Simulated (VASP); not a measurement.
Computed with PBE GGA, VASP's PBE PAW potentials (set 64) (plane waves; VASP).

The input files of a VASP run:

### KPOINTS
```
Automatic mesh
0
gamma
 5 4 1
0 0 0
```

POSCAR:
```
CaF2(110) slab
1.0
  3.9035619899   0.0000000000   0.0000000000
  0.0000000000   5.5204703438   0.0000000000
  0.0000000000   0.0000000000  26.8768132878
Ca F
6 12
Direct
  0.0000000000   0.0000000000   0.3244837166
  0.5000000000   0.5000000000   0.3868997761
  0.0000000000   0.0000000000   0.4653930323
  0.5000000000   0.5000000000   0.5346069677
  0.0000000000   0.0000000000   0.6131002239
  0.5000000000   0.5000000000   0.6755162834
  0.5000000000   0.2368599344   0.3176011755
  0.0000000000   0.2512806132   0.3914345023
  0.0000000000   0.7487193868   0.3914345023
  0.5000000000   0.7631400656   0.3176011755
  0.5000000000   0.2503153384   0.4630731536
  0.0000000000   0.2496846616   0.5369268464
  0.0000000000   0.7503153384   0.5369268464
  0.5000000000   0.7496846616   0.4630731536
  0.5000000000   0.2487193868   0.6085654977
  1.0000000000   0.2631400656   0.6823988245
  0.0000000000   0.7368599344   0.6823988245
  0.5000000000   0.7512806132   0.6085654977
```

**INCAR**
```
SYSTEM = CaF2(110) slab
PREC = Normal
ENCUT = 450
EDIFF = 1E-6
NELM = 100
ALGO = Normal
LREAL = Auto
LASPH = .TRUE.
ISMEAR = 0
SIGMA = 0.05
GGA = PE
LWAVE = .FALSE.
LCHARG = .FALSE.
NELMIN = 4
LDIPOL = .TRUE.
IDIPOL = 3
DIPOL = 0.5 0.5 0.5
LVHAR = .TRUE.
LORBIT = 11
```

POTCAR, in this order: Ca_sv F (PBE.64 set). Program: vasp_std. Read from the step before: WAVECAR.

Task: What will the output report for the number of irreducible k-points (NKPTS), largest plane-wave count, number of space-group operations, FFT grid (NGX, NGY, NGZ)?

Result: 
```json
{
  "number of irreducible k-points (NKPTS)": "9",
  "largest_plane_wave_count": "12599",
  "number_of_space_group_operations": "8",
  "FFT grid (NGX, NGY, NGZ)": "20 × 30 × 140"
}
```

The cell is a thin slab with vacuum, built from CaF2 (fluorite): (110) face.
